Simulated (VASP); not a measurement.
Output of a VASP run:

OSZICAR:
```
       N       E                     dE             d eps       ncg     rms          rms(c)
DAV:   1     0.779014173812E+02    0.77901E+02   -0.70442E+03   480   0.116E+03
DAV:   2    -0.321095143797E+01   -0.81112E+02   -0.75298E+02   580   0.209E+02
DAV:   3    -0.824072616051E+01   -0.50298E+01   -0.49923E+01   712   0.479E+01
DAV:   4    -0.840849104087E+01   -0.16776E+00   -0.16755E+00   708   0.854E+00
DAV:   5    -0.841268983927E+01   -0.41988E-02   -0.41985E-02   692   0.128E+00    0.163E+01
DAV:   6    -0.831652129659E+01    0.96169E-01   -0.18469E-01   584   0.261E+00    0.968E+00
DAV:   7    -0.832120994819E+01   -0.46887E-02   -0.20892E-01   648   0.319E+00    0.866E-01
DAV:   8    -0.832143621199E+01   -0.22626E-03   -0.24569E-02   592   0.812E-01    0.260E-01
DAV:   9    -0.832183199953E+01   -0.39579E-03   -0.87110E-04   608   0.236E-01    0.789E-02
DAV:  10    -0.832209239524E+01   -0.26040E-03   -0.21802E-04   592   0.998E-02    0.218E-02
DAV:  11    -0.832213432820E+01   -0.41933E-04   -0.54810E-05   576   0.488E-02    0.239E-02
DAV:  12    -0.832213612415E+01   -0.17960E-05   -0.38743E-06   656   0.115E-02    0.253E-03
DAV:  13    -0.832213624191E+01   -0.11777E-06   -0.24253E-07   600   0.328E-03    0.193E-03
DAV:  14    -0.832213624027E+01    0.16430E-08   -0.87361E-08   528   0.189E-03
   1 F= -.83221362E+01 E0= -.83221362E+01  d E =-.134647E-12
```

### OUTCAR
```
------------------------ aborting loop because EDIFF is reached ----------------------------------------
  FORCE on cell =-STRESS in cart. coord.  units (eV):
  Direction    XX          YY          ZZ          XY          YZ          ZX
  --------------------------------------------------------------------------------------
  Total        0.0063512      0.0063512      0.0063512      0.0000000     -0.0000000      0.0000000
  in kB        0.1385585      0.1385585      0.1385585      0.0000000     -0.0000000      0.0000000
  external PRESSURE =       0.1385585 kB  Pullay stress =       0.0000000 kB
  volume of cell :       73.44
      direct lattice vectors                 reciprocal lattice vectors
     0.000000000  3.323793823  3.323793823    -0.150430510  0.150430510  0.150430510
     3.323793823  0.000000000  3.323793823     0.150430510 -0.150430510  0.150430510
     3.323793823  3.323793823  0.000000000     0.150430510  0.150430510 -0.150430510
 POSITION                                       TOTAL-FORCE (eV/Angst)
 -----------------------------------------------------------------------------------
      0.00000      0.00000      0.00000        -0.000000      0.000000     -0.000000
      3.32379      3.32379      3.32379         0.000000     -0.000000      0.000000
 -----------------------------------------------------------------------------------
    total drift:                                0.000000      0.000000      0.000000
  FREE ENERGIE OF THE ION-ELECTRON SYSTEM (eV)
  ---------------------------------------------------
  free  energy   TOTEN  =        -8.3221362403 eV

  energy  without entropy=       -8.3221362403  energy(sigma->0) =       -8.32213624
```
(Selected blocks of OUTCAR.)

POSCAR:
```
SrTe
1
    0.0000000000     3.3237938232     3.3237938232
    3.3237938232     0.0000000000     3.3237938232
    3.3237938232     3.3237938232     0.0000000000
Sr Te
1 1
Direct
  1.0000000000   1.0000000000   1.0000000000
  0.5000000000   0.5000000000   0.5000000000
```

Question: Write an INCAR and KPOINTS that could have produced this output.

Answer: Several could match; the one computed here: the input of the run itself, AM05 GGA, plane waves, VASP's PBE PAW potentials (set 64).

**INCAR**
```
# general
SYSTEM =SrTe
PREC   =Accurate
ENCUT  =520   # plane-wave cut-off (eV)
LREAL  =F
LASPH  =T   # aspherical one-centre terms

# electronic loop
EDIFF  =1E-7
NELM   =100   # most electronic steps
ALGO   =Normal
LMAXMIX=4

# smearing
ISMEAR =0
SIGMA  =0.05   # width (eV)

# functional
GGA    =AM   # AM05

# ions
ISIF   =2   # forces and stress, cell fixed

# output
LWAVE  =F
LCHARG =F
```

**KPOINTS**
```
Automatic mesh
0
Gamma
7 7 7
0 0 0
```

POTCAR, in this order: Sr_sv Te (PBE.64 set). Program: vasp_std.

The compound is SrTe in the rock salt structure. It was relaxed first.
